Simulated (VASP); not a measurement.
# YSb (P4_2/mmc) in VASP: notebook

The runs below take YSb through single point, relaxation of cell and atoms, with PBE.

Program: VASP 6.6.1. These are calculated values, not measurements. Logs are shortened: lines on timing, memory, paths and dates and some standing lists are left out, and cuts for length are marked.

## (1) The cell of the first run

The structure is tetragonal, space group P4_2/mmc (No. 131). The conventional cell has a = 4.874 Å, b = 4.874 Å, c = 7.094 Å, α = 90.00°, β = 90.00°, γ = 90.00°. Y (site symmetry mmm) has 4 Sb at 3.01 Å within 4.0 Å. Within 4.0 Å of Sb (site symmetry -4m2) lie 4 Y at 3.01 Å and 2 Sb at 3.55 Å.

## (2) Single point, PBE (atoms taken out)

Input file INCAR:

```
PREC = Accurate ; ENCUT = 520
EDIFF = 1E-7 ; ISMEAR = 0
SIGMA = 0.1 ; LREAL = False
LASPH = True ; NELM = 100
ALGO = Normal ; ISIF = 2
LWAVE = False ; LCHARG = False
GGA = PE ; NBANDS = 24
```

Input file KPOINTS:

```
Automatic mesh
0
Gamma
  4 4 2
```

Input file POSCAR:

```
YSb
1.0
    4.8741880818      0.0000000000      0.0000000000
    0.0000000000      4.8741880818      0.0000000000
    0.0000000000      0.0000000000      7.0941816105
Y Sb
2 2
Direct
    0.0000000000      0.5000000000      0.0000000000
    0.5000000000      0.0000000000      0.5000000000
    0.5000000000      0.5000000000      0.2500000000
    0.5000000000      0.5000000000      0.7500000000
```

Potentials or basis: VASP PAW PBE potentials, release 64 (Y_sv, Sb).

Started as:

```sh
$ cat potpaw_PBE.64/Y_sv/POTCAR potpaw_PBE.64/Sb/POTCAR > POTCAR
$ mpirun -np 1 vasp_std > vasp.out
```

OUTCAR:

```text
PREC = Accurate
   ENCUT = 520
   EDIFF = 1E-7
   ISMEAR = 0
   LREAL = False
   LASPH = True
   NELM = 100
   ISIF = 2
   GGA = PE

 ion  position               nearest neighbor table
   1  0.000  0.500  0.000-   3 3.01   4 3.01   3 3.01   4 3.01
   2  0.500  0.000  0.500-   3 3.01   4 3.01   3 3.01   4 3.01
   3  0.500  0.500  0.250-   1 3.01   2 3.01   2 3.01   1 3.01   4 3.55   4 3.55
   4  0.500  0.500  0.750-   1 3.01   2 3.01   2 3.01   1 3.01   3 3.55   3 3.55

  LATTYP: Found a simple tetragonal cell.
 ALAT       =     4.8741880818
 C/A-ratio  =     1.4554591434

  Lattice vectors:

 A1 = (   4.8741880818,   0.0000000000,   0.0000000000)
 A2 = (   0.0000000000,   4.8741880818,   0.0000000000)
 A3 = (   0.0000000000,   0.0000000000,   7.0941816105)

Analysis of symmetry for initial positions (statically):
=====================================================================
 Subroutine PRICEL returns:
 Original cell was already a primitive cell.

 Routine SETGRP: Setting up the symmetry group for a
 simple tetragonal supercell.

 Subroutine GETGRP returns: Found 16 space group operations
 (whereof  8 operations were pure point group operations)
 out of a pool of 16 trial point group operations.

The static configuration has the point symmetry D_2h.
 The point group associated with its full space group is D_4h.

Analysis of symmetry for dynamics (positions and initial velocities):
=====================================================================
 Subroutine PRICEL returns:
 Original cell was already a primitive cell.

 Routine SETGRP: Setting up the symmetry group for a
 simple tetragonal supercell.

 Subroutine GETGRP returns: Found 16 space group operations
 (whereof  8 operations were pure point group operations)
 out of a pool of 16 trial point group operations.

The dynamic configuration has the point symmetry D_2h.
 The point group associated with its full space group is D_4h.

 Subroutine INISYM returns: Found 16 space group operations
 (whereof  8 operations are pure point group operations),
 and found     1 'primitive' translations

----------------------------------------------------------------------------------------

                                     Primitive cell

  volume of cell :     168.5415

  direct lattice vectors                    reciprocal lattice vectors
     4.874188082  0.000000000  0.000000000     0.205162374  0.000000000  0.000000000
     0.000000000  4.874188082  0.000000000     0.000000000  0.205162374  0.000000000
     0.000000000  0.000000000  7.094181610     0.000000000  0.000000000  0.140960586

  length of vectors
     4.874188082  4.874188082  7.094181610     0.205162374  0.205162374  0.140960586

  position of ions in fractional coordinates (direct lattice)
     0.000000000  0.500000000  0.000000000
     0.500000000  0.000000000  0.500000000
     0.500000000  0.500000000  0.250000000
     0.500000000  0.500000000  0.750000000

  ion indices of the primitive-cell ions
   primitive index   ion index
                 1           1
                 2           2
                 3           3
                 4           4

----------------------------------------------------------------------------------------

 KPOINTS: Automatic mesh

Automatic generation of k-mesh.
 Grid dimensions read from file:
 generate k-points for:    4    4    2

 Generating k-lattice:

  Cartesian coordinates                     Fractional coordinates (reciprocal lattice)
     0.051290594  0.000000000  0.000000000     0.250000000  0.000000000  0.000000000
     0.000000000  0.051290594  0.000000000     0.000000000  0.250000000  0.000000000
     0.000000000  0.000000000  0.070480293     0.000000000  0.000000000  0.500000000

  Length of vectors
     0.051290594  0.051290594  0.070480293

  Shift w.r.t. Gamma in fractional coordinates (k-lattice)
     0.000000000  0.000000000  0.000000000

 Subroutine IBZKPT returns following result:
 ===========================================

 Found     12 irreducible k-points:

 Following reciprocal coordinates:
            Coordinates               Weight
  0.000000  0.000000  0.000000      1.000000
  0.250000  0.000000  0.000000      4.000000
  0.500000  0.000000  0.000000      2.000000
  0.250000  0.250000  0.000000      4.000000
  0.500000  0.250000  0.000000      4.000000
  0.500000  0.500000  0.000000      1.000000
  0.000000  0.000000  0.500000      1.000000
  0.250000  0.000000  0.500000      4.000000
  0.500000  0.000000  0.500000      2.000000
  0.250000  0.250000  0.500000      4.000000
  0.500000  0.250000  0.500000      4.000000
  0.500000  0.500000  0.500000      1.000000
   k-points           NKPTS =     12   k-points in BZ     NKDIM =     12   number of bands    NBANDS=     24
   number of dos      NEDOS =    301   number of ions     NIONS =      4
   total plane-waves  NPLWV =  69984
   dimension x,y,z NGX =    36 NGY =   36 NGZ =   54
   dimension x,y,z NGXF=    72 NGYF=   72 NGZF=  108
   ions per type =               2   2
   NGX,Y,Z   is equivalent  to a cutoff of  12.28, 12.28, 12.65 a.u.
   NGXF,Y,Z  is equivalent  to a cutoff of  24.56, 24.56, 25.31 a.u.
 SYSTEM =  unknown system
   PREC   = accura    normal or accurate (medium, high low for compatibility)
   ISTART =      0    job   : 0-new  1-cont  2-samecut
   ICHARG =      2    charge: 1-file 2-atom 10-const
   ISPIN  =      1    spin polarized calculation?
   LNONCOLLINEAR =      F non collinear calculations
   LSORBIT =      F    spin-orbit coupling
   LASPH  =      T    aspherical Exc in radial PAW
   ENCUT  =  520.0 eV  38.22 Ry    6.18 a.u.   9.06  9.06 13.19*2*pi/ulx,y,z
   NELM   =    100;   NELMIN=  2; NELMDL= -5     # of ELM steps
   EDIFF  = 0.1E-06   stopping-criterion for ELM
   LREAL  =      F    real-space projection
   EDIFFG = 0.1E-05   stopping-criterion for IOM
   NSW    =      0    number of steps for IOM
   IBRION =     -1    ionic relax: 0-MD 1-quasi-New 2-CG
   NFREE  =      0    steps in history (QN), initial steepest desc. (CG)
   ISIF   =      2    stress and relaxation
   ISYM   =      2    0-nonsym 1-usesym 2-fastsym
   POTIM  = 0.5000    time-step for ionic-motion
   TEBEG  =    0.0;   TEEND  =   0.0 temperature during run
   PSTRESS=    0.0 pullay stress
   NELECT =      32.0000    total number of electrons
   NUPDOWN=      -1.0000    fix difference up-down
   EMIN   =  10.00;   EMAX   =-10.00  energy-range for DOS
   EFERMI =   0.00;   METHOD = LEGACY
   ISMEAR =     0;   SIGMA  =   0.10  broadening in eV -4-tet -1-fermi 0-gaus
   EFERMI_NEDOS =   21; number of points for ismear=-14 and -15
   IALGO  =     38    algorithm
   IMIX   =      4    mixing-type and parameters
     AMIX     =   0.40;   BMIX     =  1.00
     AMIX_MAG =   1.60;   BMIX_MAG =  1.00
  volume/ion in A,a.u.               =      42.14       284.34
  Fermi-wavevector in a.u.,A,eV,Ry     =   0.940927  1.778094 12.045828  0.885343
  Thomas-Fermi vector in A             =   2.068387
   LORBIT       =      0    0 simple, 1 ext, 2 COOP (PROOUT), +10 PAW based schemes
   GGA     = PE    functional components
   LHFCALC =     F    Hartree Fock is set to
   AEXX    =    0.0000 exact exchange contribution
   IVDW    =     0    specifies the selected vdW correction
   LEPSILON=     F    determine dielectric tensor
   LRPA    =     F    only Hartree local field effects (RPA)
 non-spin polarized calculation
 Gauss-broadening in eV      SIGMA  =   0.10
  energy-cutoff  :      520.00
  volume of cell :      168.54
 maximum number of plane-waves:      4568
   NGX = 19   NGY = 19   NGZ = 27

 number of electron      31.9999998 magnetization

 Free energy of the ion-electron system (eV)
  ---------------------------------------------------
  ext. energy  EPLUGINS =         0.00000000
  ---------------------------------------------------
  free energy    TOTEN  =       -22.21024780 eV

  energy without entropy =      -22.19286246  energy(sigma->0) =      -22.20155513

 E-fermi :   3.1252     XC(G=0):  -8.0227

 val. band max:        3.0966662859   @ k =   0.5000   0.5000   0.5000
 cond. band min:       3.1675975861   @ k =   0.2500   0.2500   0.0000
 fundamental gap:      0.0709313002
 Fermi energy:         3.1252038611

 k-point     1 :       0.0000    0.0000    0.0000
  band No.  band energies     occupation
      1     -40.8027      2.00000
      2     -40.8014      2.00000
      3     -20.8941      2.00000
      4     -20.8941      2.00000
      5     -20.7512      2.00000
      6     -20.7199      2.00000
[... 16 lines left out ...]
     23       4.9060      0.00000
     24       5.2175      0.00000

 k-point     2 :       0.2500    0.0000    0.0000
  band No.  band energies     occupation
      1     -40.8024      2.00000
      2     -40.8014      2.00000
      3     -20.8982      2.00000
      4     -20.8935      2.00000
      5     -20.7453      2.00000
      6     -20.7231      2.00000
[... 16 lines left out ...]
     23       5.1219      0.00000
     24       5.3618      0.00000

 k-point     3 :       0.5000    0.0000    0.0000
  band No.  band energies     occupation
      1     -40.8019      2.00000
      2     -40.8015      2.00000
      3     -20.9024      2.00000
      4     -20.8929      2.00000
      5     -20.7349      2.00000
      6     -20.7306      2.00000
[... 16 lines left out ...]
     23       5.2494      0.00000
     24       5.4243      0.00000
[... 190 lines left out ...]
 k-point    11 :       0.5000    0.2500    0.5000
  band No.  band energies     occupation
      1     -40.8016      2.00000
      2     -40.8014      2.00000
      3     -20.9019      2.00000
      4     -20.8970      2.00000
      5     -20.7377      2.00000
      6     -20.7301      2.00000
[... 16 lines left out ...]
     23       5.0927      0.00000
     24       5.1870      0.00000

 k-point    12 :       0.5000    0.5000    0.5000
  band No.  band energies     occupation
      1     -40.8013      2.00000
      2     -40.8013      2.00000
      3     -20.9011      2.00000
      4     -20.9011      2.00000
      5     -20.7300      2.00000
      6     -20.7300      2.00000
[... 16 lines left out ...]
     23       5.3622      0.00000
     24       5.3622      0.00000

------------------------ aborting loop because EDIFF is reached ----------------------------------------

  FORCE on cell =-STRESS in cart. coord.  units (eV):
  Direction    XX          YY          ZZ          XY          YZ          ZX
  --------------------------------------------------------------------------------------
  -------------------------------------------------------------------------------------
  Total       -0.0032477     -0.0032477      0.0087060      0.0000000      0.0000000      0.0000000
  in kB       -0.0308733     -0.0308733      0.0827606      0.0000000      0.0000000      0.0000000
  external PRESSURE =       0.0070047 kB  Pullay stress =       0.0000000 kB

 VOLUME and BASIS-vectors are now :
 -----------------------------------------------------------------------------
  energy-cutoff  :      520.00
  volume of cell :      168.54
      direct lattice vectors                 reciprocal lattice vectors
     4.874188082  0.000000000  0.000000000     0.205162374  0.000000000  0.000000000
     0.000000000  4.874188082  0.000000000     0.000000000  0.205162374  0.000000000
     0.000000000  0.000000000  7.094181610     0.000000000  0.000000000  0.140960586

 POSITION                                       TOTAL-FORCE (eV/Angst)
 -----------------------------------------------------------------------------------
      0.00000      2.43709      0.00000         0.000000      0.000000      0.000000
      2.43709      0.00000      3.54709         0.000000      0.000000      0.000000
      2.43709      2.43709      1.77355        -0.000000     -0.000000     -0.000000
      2.43709      2.43709      5.32064         0.000000      0.000000     -0.000000
 -----------------------------------------------------------------------------------
    total drift:                                0.000000      0.000000      0.000000

  FREE ENERGIE OF THE ION-ELECTRON SYSTEM (eV)
  ---------------------------------------------------
  free  energy   TOTEN  =       -22.2102477960 eV

  energy  without entropy=      -22.1928624552  energy(sigma->0) =      -22.20155513
```

It took 58 s on 1 thread of Intel Xeon Platinum 8259CL at 2.50GHz (Skylake/Cascade Lake), shared host; peak memory 0.27 GiB.

Results:

```
Free energy            : -22.2102 eV
Pressure               : 0.0 GPa
Band gap on the k mesh : zero (bands 16 and 17 overlap by 0.65 eV)
```

Caveat: the k points lie up to 0.44 Å⁻¹ apart, too coarse for converged energies and pressures of a metal; the cell differs from its parent crystal (atoms taken out); spin-orbit coupling is left out, which moves the levels of the heavy elements.

## (3) Relaxation of cell and atoms, PBE (atoms taken out)

Input file INCAR:

```
SYSTEM = YSb
PREC = Accurate ; ENCUT = 600
EDIFF = 1E-6 ; ISMEAR = 0
SIGMA = 0.1 ; LREAL = .FALSE.
LASPH = .TRUE. ; NELM = 100
ALGO = Normal ; ISIF = 3
LWAVE = .FALSE. ; LCHARG = .FALSE.
GGA = PE ; IBRION = 2
NSW = 90 ; EDIFFG = -0.04
```

Input file KPOINTS:

```
Automatic mesh
0
G
  4 4 2
  0 0 0
```

Input file POSCAR:

```
YSb
1.0
    5.4966549800      0.0000000000      0.0000000000
    0.0000000000      5.4966549800      0.0000000000
    0.0000000000      0.0000000000      7.7734440200
Y Sb
2 2
Direct
    0.0000000000      0.5000000000      0.0000000000
    0.5000000000      0.0000000000      0.5000000000
    0.5000000000      0.5000000000      0.2500000000
    0.5000000000      0.5000000000      0.7500000000
```

Potentials or basis: VASP PAW PBE potentials, release 64 (Y_sv, Sb).

Started as:

```sh
$ cat potpaw_PBE.64/Y_sv/POTCAR potpaw_PBE.64/Sb/POTCAR > POTCAR
$ mpirun -np 1 vasp_std > vasp.out
```

OUTCAR:

```text
SYSTEM = YSb
   PREC = Accurate
   ENCUT = 600
   EDIFF = 1E-6
   ISMEAR = 0
   LREAL = .FALSE.
   LASPH = .TRUE.
   NELM = 100
   ISIF = 3
   GGA = PE
   IBRION = 2
   NSW = 90
   EDIFFG = -0.04

 ion  position               nearest neighbor table
   1  0.000  0.500  0.000-   3 3.37   4 3.37   3 3.37   4 3.37
   2  0.500  0.000  0.500-   3 3.37   4 3.37   3 3.37   4 3.37
   3  0.500  0.500  0.250-   1 3.37   2 3.37   2 3.37   1 3.37
   4  0.500  0.500  0.750-   1 3.37   2 3.37   2 3.37   1 3.37

  LATTYP: Found a simple tetragonal cell.
 ALAT       =     5.4966549800
 C/A-ratio  =     1.4142135623

  Lattice vectors:

[... 176 lines left out ...]

  FORCE on cell =-STRESS in cart. coord.  units (eV):
  Direction    XX          YY          ZZ          XY          YZ          ZX
  --------------------------------------------------------------------------------------
  -------------------------------------------------------------------------------------
  Total       -8.5417254     -8.5417254     -9.2296604     -0.0000000      0.0000000      0.0000000
  in kB      -58.2700994    -58.2700994    -62.9630667     -0.0000000      0.0000000      0.0000000
  external PRESSURE =     -59.8344218 kB  Pullay stress =       0.0000000 kB
[... 291 lines left out ...]
--------------------------------------- Ionic step        9  -------------------------------------------

 number of electron      32.0000001 magnetization

 Free energy of the ion-electron system (eV)
  ---------------------------------------------------
  ext. energy  EPLUGINS =         0.00000000
  ---------------------------------------------------
  free energy    TOTEN  =       -22.21106946 eV

  energy without entropy =      -22.19368071  energy(sigma->0) =      -22.20237508

 E-fermi :   3.1243     XC(G=0):  -8.0222

 val. band max:        3.0957887134   @ k =   0.5000   0.5000   0.5000
 cond. band min:       3.1667288849   @ k =   0.2500   0.2500   0.0000
 fundamental gap:      0.0709401716
 Fermi energy:         3.1242594882

 k-point     1 :       0.0000    0.0000    0.0000
  band No.  band energies     occupation
      1     -40.8050      2.00000
      2     -40.8036      2.00000
      3     -20.8961      2.00000
      4     -20.8961      2.00000
      5     -20.7532      2.00000
      6     -20.7219      2.00000
[... 296 lines left out ...]
  FREE ENERGIE OF THE ION-ELECTRON SYSTEM (eV)
  ---------------------------------------------------
  free  energy   TOTEN  =       -22.2110694631 eV

  energy  without entropy=      -22.1936807058  energy(sigma->0) =      -22.20237508

 reached required accuracy - stopping structural energy minimisation
```

CONTCAR:

```text
YSb
   1.00000000000000
     4.8743178633078825   -0.0000000000000000    0.0000000000000000
     0.0000000000000000    4.8743178633078825    0.0000000000000000
     0.0000000000000000    0.0000000000000000    7.0947772919196641
  Y               Sb
     2     2
Direct
     0.0000000000000000    0.5000000000000000    0.0000000000000000
     0.5000000000000000    0.0000000000000000    0.5000000000000000
     0.5000000000000000    0.5000000000000000    0.2500000000000000
     0.5000000000000000    0.5000000000000000    0.7500000000000000

  0.00000000E+00  0.00000000E+00  0.00000000E+00
  0.00000000E+00  0.00000000E+00  0.00000000E+00
  0.00000000E+00  0.00000000E+00  0.00000000E+00
  0.00000000E+00  0.00000000E+00  0.00000000E+00
```

It took 10 min on 1 thread of Intel Xeon Platinum 8259CL at 2.50GHz (Skylake/Cascade Lake), shared host; peak memory 0.48 GiB.

Results:

```yaml
Free_energy: -22.2111 eV
Relaxed_volume: 42.14 Å³/atom
Relaxed_cell: a = 4.874 Å, b = 4.874 Å, c = 7.095 Å, α = 90.00°, β = 90.00°, γ = 90.00°
Space_group_after_relaxing_to_0.1_Å: P4_2/mmc (No. 131)
Energy_gained_by_relaxing: 409.1 meV/atom
Ionic_steps: 9
Pressure_after_relaxing: 0.0 GPa
Band_gap_on_the_k_mesh: zero (bands 16 and 17 overlap by 0.65 eV)
```

Step by step:
| step | energy change (eV) | largest force (eV/Å) | pressure (GPa) | volume (Å³) |
| --- | --- | --- | --- | --- |
| 1 | 0.0000 | 0.0000 | -5.98 | 234.86 |
| 2 | -1.6203 | 0.0000 | 0.35 | 167.93 |
| 3 | -1.6222 | 0.0000 | 0.01 | 169.53 |
| 4 | -1.6214 | 0.0000 | -0.24 | 170.70 |
| 5 | -1.6282 | 0.0000 | -0.23 | 170.42 |
| 6 | -1.6351 | 0.0000 | -0.24 | 169.85 |
| 7 | -1.6355 | 0.0000 | -0.24 | 169.69 |
| 8 | -1.6354 | 0.0000 | 0.24 | 167.41 |
| 9 | -1.6363 | 0.0000 | 0.01 | 168.56 |

Final structure:
```
Y Sb
1.0
     4.87432    0.00000    0.00000
     0.00000    4.87432    0.00000
     0.00000    0.00000    7.09478
Y Sb
2 2
Direct
  0.00000 0.50000 0.00000
  0.50000 0.00000 0.50000
  0.50000 0.50000 0.25000
  0.50000 0.50000 0.75000
```

Caveat: the k points lie up to 0.44 Å⁻¹ apart in the final cell, too coarse for converged energies and pressures of a metal; the cell differs from its parent crystal (atoms taken out); the volume moved by over 15 % at a fixed basis, so the end points are rough; spin-orbit coupling is left out, which moves the levels of the heavy elements.

[end of part 1 of 3]
